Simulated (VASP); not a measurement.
Input for VASP

INCAR:
```
SYSTEM = AgCl
PREC = Accurate
ENCUT = 400
EDIFF = 1E-6
NELM = 100
ALGO = Normal
LREAL = .FALSE.
LASPH = .TRUE.
ISMEAR = 0
SIGMA = 0.05
GGA = PE
LMAXMIX = 4
LWAVE = .FALSE.
LCHARG = .FALSE.
ISIF = 2
IBRION = 2
NSW = 2
EDIFFG = -0.01
```

**POSCAR**
```
AgCl
1
    0.0000000000     2.8305000000     2.8305000000
    2.8305000000     0.0000000000     2.8305000000
    2.8305000000     2.8305000000     0.0000000000
Ag Cl
1 1
Direct
 -0.0123653065   0.0123653065   0.0300300300
  0.5000000000   0.5000000000   0.5000000000
```

### KPOINTS
```
Automatic mesh
0
Gamma
6 6 6
0 0 0
```

POTCAR, in this order: Ag Cl (PBE.64 set). Program: vasp_std.

**Question.** What happens when VASP runs on this input?

**Answer.** There is a fault: NSW is too small for the relaxation to finish. Convergence was not reached. Against the sound run, the energy per atom (σ→0) goes up by 0.002 eV/atom; the pressure goes up by 0.19 GPa; the band gap is nearly the same.

standard output:
```
 POSCAR found type information on POSCAR AgCl
 POSCAR found :  2 types and       2 ions
 Reading from existing POTCAR
 Reading from existing POTCAR
 LDA part: xc-table for (Slater+PW92), standard interpolation
 POSCAR, INCAR and KPOINTS ok, starting setup
 WAVECAR not read
 entering main loop
       N       E                     dE             d eps       ncg     rms          rms(c)
DAV:   1     0.840278203012E+02    0.84028E+02   -0.76783E+03  1920   0.996E+02
DAV:   2    -0.217523671031E+01   -0.86203E+02   -0.81107E+02  2173   0.224E+02
DAV:   3    -0.556177566862E+01   -0.33865E+01   -0.33777E+01  2008   0.474E+01
DAV:   4    -0.558906683547E+01   -0.27291E-01   -0.27289E-01  2018   0.479E+00
DAV:   5    -0.558948145649E+01   -0.41462E-03   -0.41462E-03  2018   0.582E-01    0.545E+00
DAV:   6    -0.539549151898E+01    0.19399E+00   -0.34873E-01  1865   0.794E+00    0.360E+00
DAV:   7    -0.539154337021E+01    0.39481E-02   -0.10716E-01  1778   0.262E+00    0.188E+00
DAV:   8    -0.539087564328E+01    0.66773E-03   -0.62332E-03  1853   0.968E-01    0.296E-01
DAV:   9    -0.539092401786E+01   -0.48375E-04   -0.75727E-04  1968   0.422E-01    0.540E-02
DAV:  10    -0.539100662168E+01   -0.82604E-04   -0.15593E-04  1823   0.120E-01    0.320E-02
DAV:  11    -0.539101228180E+01   -0.56601E-05   -0.53008E-06  1963   0.210E-02    0.490E-03
DAV:  12    -0.539101235815E+01   -0.76355E-07   -0.37326E-07  1264   0.638E-03
   1 F= -.53910124E+01 E0= -.53910124E+01  d E =-.539101E+01
 bond charge predicted
       N       E                     dE             d eps       ncg     rms          rms(c)
DAV:   1    -0.539151917060E+01   -0.50689E-03   -0.15967E-01  1768   0.278E+00    0.866E-02
DAV:   2    -0.539173203043E+01   -0.21286E-03   -0.23387E-03  1973   0.442E-01    0.233E-02
DAV:   3    -0.539172908912E+01    0.29413E-05   -0.19494E-05  1968   0.447E-02    0.159E-02
DAV:   4    -0.539172682797E+01    0.22612E-05   -0.14562E-05  1954   0.266E-02    0.551E-03
DAV:   5    -0.539172690302E+01   -0.75054E-07   -0.21937E-06  1673   0.103E-02
   2 F= -.53917269E+01 E0= -.53917269E+01  d E =-.714545E-03
 ZBRENT: can't locate minimum, use default step
 trial-energy change:   -0.000715  1 .order   -0.000714   -0.000744   -0.000684
```

OUTCAR:
```
------------------------ aborting loop because EDIFF is reached ----------------------------------------
  FORCE on cell =-STRESS in cart. coord.  units (eV):
  Direction    XX          YY          ZZ          XY          YZ          ZX
  --------------------------------------------------------------------------------------
  Total       -0.2460204     -0.3423894     -0.3624969     -0.0138440      0.0000000      0.0000000
  in kB       -8.6908501    -12.0951559    -12.8054659     -0.4890494      0.0000000      0.0000000
  external PRESSURE =     -11.1971573 kB  Pullay stress =       0.0000000 kB
  volume of cell :       45.35
      direct lattice vectors                 reciprocal lattice vectors
     0.000000000  2.830500000  2.830500000    -0.176647235  0.176647235  0.176647235
     2.830500000  0.000000000  2.830500000     0.176647235 -0.176647235  0.176647235
     2.830500000  2.830500000  0.000000000     0.176647235  0.176647235 -0.176647235
  FREE ENERGIE OF THE ION-ELECTRON SYSTEM (eV)
  ---------------------------------------------------
  free  energy   TOTEN  =        -5.3917269030 eV

  energy  without entropy=       -5.3917269030  energy(sigma->0) =       -5.39172690
```
(Selected blocks of OUTCAR.)

To mend it, set NSW = 40.

The mended run (PBE GGA, plane waves, VASP's PBE PAW potentials (set 64)) converges, and its OSZICAR ends with
```
   6 F= -.53963916E+01 E0= -.53963916E+01  d E =-.537924E-02
```

The compound is AgCl in the rock salt structure. In the starting cell atoms are displaced from their ideal sites.
